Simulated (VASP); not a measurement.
Method: PBE GGA, VASP's PBE PAW potentials (set 64) (plane waves; VASP).

VASP input:

**POSCAR**
```
Co16C
1.0
  4.9845328856   0.0000000000   0.0000000000
  2.4922664428   4.3167325746   0.0000000000
  0.0000000000   0.0000000000  19.8989827693
Co C
16 1
Cart
  4.9855846746   1.4486740346   6.9939150665
  2.4912096697   1.4486740346   6.9939150665
  6.2306636150   3.6076755662   6.9876728411
  3.7383971719   3.6031360768   7.0038239759
  4.9827137504   0.0238151607   8.9406166177
  2.4940855780   0.0238151607   8.9406166177
  6.2306661070   2.1860130083   8.9506322612
  3.7383996644   2.1720915306   8.9476552142
  4.9926985053   1.5034190961  11.0092361360
  2.4840958386   1.5034190961  11.0092361360
  6.2306636150   3.6471231065  11.0114930468
  3.7383971719   3.6594276087  10.9907381392
  4.9329842379   0.0963160168  12.9940718073
  2.5438150900   0.0963160168  12.9940718073
  6.2306661072   2.2233450392  12.9436972001
  3.7383996642   2.1778038555  12.9942572300
  3.7383996644   3.6738738197  13.9563950850
```

**INCAR**
```
ALGO=Normal
DIPOL=0.5 0.5 0.5
EDIFF=1E-6
ENCUT=400
GGA=PE
IDIPOL=3
ISMEAR=1
ISPIN=2
LASPH=.True.
LCHARG=.False.
LDIPOL=.True.
LMAXMIX=4
LORBIT=11
LREAL=.False.
LVHAR=.True.
LWAVE=.False.
MAGMOM=1.8 1.8 1.8 1.8 1.8 1.8 1.8 1.8 1.8 1.8 1.8 1.8 1.8 1.8 1.8 1.8 0.0
NELM=100
NELMIN=4
PREC=Normal
SIGMA=0.1
SYSTEM=Co16C
```

### KPOINTS
```
Automatic mesh
0
Gamma
6 6 1
0 0 0
```

POTCAR, in this order: Co C (PBE.64 set). Program: vasp_std. Read from the step before: WAVECAR.

What VASP printed:

OSZICAR:
```
       N       E                     dE             d eps       ncg     rms          rms(c)
DAV:   1    -0.115163060153E+03   -0.11516E+03   -0.88063E-03  7734   0.121E+00    0.810E-01
DAV:   2    -0.116029797705E+03   -0.86674E+00   -0.17681E+00  6992   0.184E+01    0.123E+01
DAV:   3    -0.115158811941E+03    0.87099E+00   -0.19495E+00  6656   0.165E+01    0.135E+00
DAV:   4    -0.115157921537E+03    0.89040E-03   -0.16318E-02  6514   0.203E+00    0.335E-01
DAV:   5    -0.115159490834E+03   -0.15693E-02   -0.65738E-03  5874   0.116E+00    0.500E-01
DAV:   6    -0.115158481401E+03    0.10094E-02   -0.26932E-03  5652   0.879E-01    0.957E-02
DAV:   7    -0.115158595929E+03   -0.11453E-03   -0.41508E-04  5870   0.211E-01    0.936E-02
DAV:   8    -0.115158587720E+03    0.82087E-05   -0.17546E-04  5738   0.205E-01    0.600E-02
DAV:   9    -0.115158601004E+03   -0.13284E-04   -0.28286E-05  5916   0.719E-02    0.295E-02
DAV:  10    -0.115158609722E+03   -0.87178E-05   -0.16474E-05  6026   0.671E-02    0.364E-02
DAV:  11    -0.115158612014E+03   -0.22923E-05   -0.89991E-06  5872   0.504E-02    0.160E-02
DAV:  12    -0.115158614248E+03   -0.22334E-05   -0.44240E-06  4742   0.324E-02    0.207E-02
DAV:  13    -0.115158613073E+03    0.11746E-05   -0.27807E-06  3872   0.297E-02    0.956E-03
DAV:  14    -0.115158616402E+03   -0.33284E-05   -0.10398E-06  3324   0.119E-02    0.401E-03
DAV:  15    -0.115158617698E+03   -0.12964E-05   -0.44639E-07  3180   0.820E-03    0.496E-03
DAV:  16    -0.115158619426E+03   -0.17283E-05   -0.36623E-07  3222   0.763E-03    0.182E-03
DAV:  17    -0.115158621465E+03   -0.20390E-05   -0.14125E-07  3170   0.280E-03    0.189E-03
DAV:  18    -0.115158622364E+03   -0.89872E-06   -0.99634E-08  3024   0.380E-03
   1 F= -.11515862E+03 E0= -.11516168E+03  d E =0.916603E-02  mag=    25.5428
```

OUTCAR:
```
------------------------ aborting loop because EDIFF is reached ----------------------------------------
  FORCE on cell =-STRESS in cart. coord.  units (eV):
  Direction    XX          YY          ZZ          XY          YZ          ZX
  --------------------------------------------------------------------------------------
  Total       -2.7180212     -2.9039862     -1.0089880      0.0000000     -0.6680269      0.0000000
  in kB      -10.1707489    -10.8666239     -3.7756011      0.0000000     -2.4997353      0.0000000
  external PRESSURE =      -8.2709913 kB  Pullay stress =       0.0000000 kB
  volume of cell :      428.16
      direct lattice vectors                 reciprocal lattice vectors
     4.984532886  0.000000000  0.000000000     0.200620604 -0.115828347  0.000000000
     2.492266443  4.316732575  0.000000000     0.000000000  0.231656695  0.000000000
     0.000000000  0.000000000 19.898982769     0.000000000  0.000000000  0.050253825
 POSITION                                       TOTAL-FORCE (eV/Angst)
 -----------------------------------------------------------------------------------
      4.98558      1.44867      6.99392         0.003899      0.029745     -0.000565
      2.49121      1.44867      6.99392        -0.003899      0.029745     -0.000565
      6.23066      3.60768      6.98767         0.000000      0.017333      0.028279
      3.73840      3.60314      7.00382         0.000000      0.038361      0.019192
      4.98271      0.02382      8.94062        -0.017450      0.010914      0.021630
      2.49409      0.02382      8.94062         0.017450      0.010914      0.021630
      6.23067      2.18601      8.95063         0.000000     -0.012489      0.000033
      3.73840      2.17209      8.94766         0.000000      0.029660     -0.028285
      4.99270      1.50342     11.00924        -0.013088     -0.020979      0.002429
      2.48410      1.50342     11.00924         0.013088     -0.020979      0.002429
      6.23066      3.64712     11.01149         0.000000     -0.018191     -0.027740
      3.73840      3.65943     10.99074         0.000000     -0.032571      0.024729
      4.93298      0.09632     12.99407         0.011238      0.005187     -0.035777
      2.54382      0.09632     12.99407        -0.011238      0.005187     -0.035777
      6.23067      2.22335     12.94370         0.000000     -0.004029      0.003772
      3.73840      2.17780     12.99426        -0.000000     -0.057533     -0.043342
      3.73840      3.67387     13.95640         0.000000     -0.010276      0.047929
 -----------------------------------------------------------------------------------
    total drift:                               -0.000387      0.011156     -0.010321
  FREE ENERGIE OF THE ION-ELECTRON SYSTEM (eV)
  ---------------------------------------------------
  free  energy   TOTEN  =      -115.1586223639 eV

  energy  without entropy=     -115.1677883906  energy(sigma->0) =     -115.16167771

 total charge

# of ion       s       p       d       tot
------------------------------------------
    1        0.489   0.414   7.235   8.138
    2        0.489   0.414   7.235   8.138
    3        0.489   0.413   7.234   8.136
    4        0.487   0.419   7.239   8.144
    5        0.491   0.529   7.261   8.280
    6        0.491   0.529   7.261   8.280
    7        0.491   0.530   7.253   8.274
    8        0.491   0.530   7.261   8.281
    9        0.491   0.528   7.261   8.279
   10        0.491   0.528   7.261   8.279
   11        0.491   0.527   7.261   8.279
   12        0.481   0.508   7.235   8.224
   13        0.519   0.575   7.366   8.460
   14        0.519   0.575   7.366   8.460
   15        0.471   0.411   7.233   8.115
   16        0.518   0.573   7.364   8.455
   17        0.961   1.385   0.000   2.346
--------------------------------------------------
tot          8.860   9.387 116.323 134.570

 magnetization (x)

# of ion       s       p       d       tot
------------------------------------------
    1       -0.007  -0.033   1.809   1.769
    2       -0.007  -0.033   1.809   1.769
    3       -0.007  -0.033   1.810   1.770
    4       -0.012  -0.035   1.809   1.762
    5       -0.013  -0.048   1.768   1.708
    6       -0.013  -0.048   1.768   1.708
    7       -0.010  -0.046   1.770   1.714
    8       -0.013  -0.048   1.768   1.707
    9       -0.011  -0.043   1.716   1.661
   10       -0.011  -0.043   1.716   1.661
   11       -0.011  -0.043   1.713   1.659
   12       -0.009  -0.040   1.861   1.812
   13       -0.008  -0.031   1.119   1.081
   14       -0.008  -0.031   1.119   1.081
   15       -0.001  -0.017   1.887   1.869
   16       -0.007  -0.031   1.131   1.092
   17       -0.003  -0.108   0.000  -0.111
--------------------------------------------------
tot         -0.150  -0.711  26.573  25.712
```
(Selected blocks of OUTCAR.)

This is a single-point run at fixed geometry: the electronic loop converged, but forces of up to 0.07 eV/Å remain, so the structure is not fully relaxed.  At this cut-off the stress carries a Pulay error, which pulls relaxed volumes low.

The cell is a thin slab with vacuum, built from Co (hcp): (001) face, C adsorbed.
